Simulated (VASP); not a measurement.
Consider the following.

```
CaO
1.0
    0.00000     2.37116     2.37116
    2.41955    -0.04839     2.41955
    2.41955     2.41955    -0.04839
Ca O
1 1
Cartesian
  0.00000   0.00000   0.00000
  2.41955   2.37116   2.37116
```

Calculation: PBE GGA, VASP's PBE PAW potentials (set 64) (plane waves; VASP). Numerical set-up: 600 eV cut-off, 10×10×10 Γ-centred mesh, Gaussian smearing of 0.050 eV, potentials Ca_sv O.

**Question.** Estimate the energy per atom (σ→0).

**Answer.** 
The energy per atom (σ→0) is -6.399 eV/atom.

The absolute energy has meaning only against runs of the same code, potentials and settings.

The compound is CaO in the rock salt structure. This cell was strained or had an atom moved on purpose.
